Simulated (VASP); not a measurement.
VASP runs on LiF (space group Fm-3m) share one base input (LDA (Ceperley-Alder, Perdew-Zunger), plane waves, VASP's LDA PAW potentials (set 64)) and change the settings named in each case.

### INCAR
```
SYSTEM = LiF
PREC = Accurate
ENCUT = 400
EDIFF = 1E-6
NELM = 100
ALGO = Normal
LREAL = .FALSE.
LASPH = .TRUE.
ISMEAR = 0
SIGMA = 0.01
LWAVE = .FALSE.
LCHARG = .FALSE.
ISIF = 2
```

File KPOINTS:
```
Automatic mesh
0
Gamma
14 14 14
0 0 0
```

File POSCAR:
```
LiF
1
    0.0000000000     1.9961850000     1.9961850000
    1.9961850000     0.0000000000     1.9961850000
    1.9961850000     1.9961850000     0.0000000000
Li F
1 1
Direct
  0.0000000000   0.0000000000   0.0000000000
  0.5000000000   0.5000000000   0.5000000000
```

POTCAR, in this order: Li_sv F (LDA.64 set). Program: vasp_std.

```json
[
 {"change": "base run", "E(σ→0) (eV/atom)": "-5.2776", "pressure (GPa)": "-17.75", "gap on the mesh (eV)": "9.31"},
 {"change": "GGA = PE, POTCAR Li_sv F (PBE.64 set)", "E(σ→0) (eV/atom)": "-4.8495", "pressure (GPa)": "-9.03", "gap on the mesh (eV)": "9.60"},
 {"change": "GGA = PS, POTCAR Li_sv F (PBE.64 set)", "E(σ→0) (eV/atom)": "-4.9590", "pressure (GPa)": "-12.25", "gap on the mesh (eV)": "9.41"},
 {"change": "GGA = RP, POTCAR Li_sv F (PBE.64 set)", "E(σ→0) (eV/atom)": "-4.6304", "pressure (GPa)": "-4.06", "gap on the mesh (eV)": "9.86"},
 {"change": "GGA = RE, POTCAR Li_sv F (PBE.64 set)", "E(σ→0) (eV/atom)": "-4.6270", "pressure (GPa)": "-4.66", "gap on the mesh (eV)": "9.80"},
 {"change": "LMIXTAU = .TRUE., METAGGA = R2SCAN, POTCAR Li_sv F (PBE.64 set)", "E(σ→0) (eV/atom)": "-5.9895", "pressure (GPa)": "…", "gap on the mesh (eV)": "…"},
 {"change": "GGA = 91, POTCAR Li_sv F (PBE.64 set)", "E(σ→0) (eV/atom)": "-4.8878", "pressure (GPa)": "…", "gap on the mesh (eV)": "…"},
 {"change": "ENCUT = 160", "E(σ→0) (eV/atom)": "-8.1652", "pressure (GPa)": "-572.82", "gap on the mesh (eV)": "10.10"},
 {"change": "ENCUT = 200", "E(σ→0) (eV/atom)": "-7.2007", "pressure (GPa)": "-355.24", "gap on the mesh (eV)": "10.80"},
 {"change": "ENCUT = 240", "E(σ→0) (eV/atom)": "-6.3621", "pressure (GPa)": "-209.90", "gap on the mesh (eV)": "10.73"},
 {"change": "ENCUT = 280", "E(σ→0) (eV/atom)": "-5.5988", "pressure (GPa)": "-122.26", "gap on the mesh (eV)": "10.62"},
 {"change": "ENCUT = 320", "E(σ→0) (eV/atom)": "-5.4135", "pressure (GPa)": "-68.47", "gap on the mesh (eV)": "10.30"},
 {"change": "ENCUT = 360", "E(σ→0) (eV/atom)": "-5.3167", "pressure (GPa)": "-35.57", "gap on the mesh (eV)": "9.58"}
]
```

The base cutoff of 400 eV is too low for converged pressures and gaps here: from 360 to 400 eV the LDA pressure still moves from -35.57 to -17.75 GPa and the gap from 9.58 to 9.31 eV. The pressures hold a large negative Pulay stress, so their sign doesn't tell whether the cell is stretched or compressed; at one cutoff, compare only the differences between functionals. The lower energies at small cutoffs are an artefact of the basis too.

Q: Some entries are withheld; supply them as these runs at 400 eV give them.

A: 
- GGA = 91, POTCAR Li_sv F (PBE.64 set), pressure (GPa): -9.59
- GGA = 91, POTCAR Li_sv F (PBE.64 set), gap on the mesh (eV): 9.63
- LMIXTAU = .TRUE., METAGGA = R2SCAN, POTCAR Li_sv F (PBE.64 set), pressure (GPa): -13.11
- LMIXTAU = .TRUE., METAGGA = R2SCAN, POTCAR Li_sv F (PBE.64 set), gap on the mesh (eV): 10.75

Energies of different potentials or functionals have different zeros.

Left out are runs that ran out of time, are held back, or changed the cell or the kind of run, fixed moments of cells without a moment, rows past the twelfth, gaps on odd meshes, pressures of charged cells and columns that move by less than the noise.

The structure comes from a computed database's LiF entry; how it stands against other phases isn't given here. The cell was not relaxed at this level, its lattice was scaled by up to 2.5 %.
